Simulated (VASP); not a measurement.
A convergence study with VASP on BN (space group F-43m): one setting is varied, all else stays as given below, so the limit is that of these other settings. Each run relaxes cell and ions from the cell shown. The basis is that of the starting cell, so low cut-offs carry a Pulay error.

```xyz
2
Lattice="0.0000 1.7985 1.7985 1.7985 0.0000 1.7985 1.7985 1.7985 0.0000" Properties=species:S:1:pos:R:3 pbc="T T T"
B      0.0000     0.0000     0.0000
N      0.8992     0.8992     0.8992
```

Method: PBE GGA, VASP's PBE PAW potentials (set 64) (plane waves; VASP). The tightest run used: 800 eV cut-off, 12×12×12 Γ-centred mesh, Fermi-Dirac smearing of 0.020 eV, potentials B N.

Gaps are read on the run's mesh, which can miss a band edge.

| setting | relaxed volume (Å³/atom) | E (eV/atom) | gap on the mesh (eV) | plane waves |
|---|---|---|---|---|
| ENCUT = 200 | 4.705 | -9.0115 | 4.001 | 80 |
| ENCUT = 240 | 5.135 | -8.9146 | 4.593 | 113 |
| ENCUT = 280 | 5.426 | -8.7775 | 4.511 | 137 |
| ENCUT = 340 | 5.686 | -8.7115 | 4.485 | 174 |

Problem. These are the cheaper rows. Estimate the results at ENCUT = 800, and how far the last row shown lies from them.

Solution. 
```
quantity                  tightest run  last row shown is off by
------------------------  ------------  ------------------------
relaxed volume (Å³/atom)         5.957                    -0.271
E (eV/atom)                    -8.7297                    0.0182
gap on the mesh (eV)             4.449                     0.036
```

Left out are rungs that failed or repeat a setting and relaxations that didn't move; long series are thinned to 24 rows.

The structure is a typed BN crystal (space group no. 216).
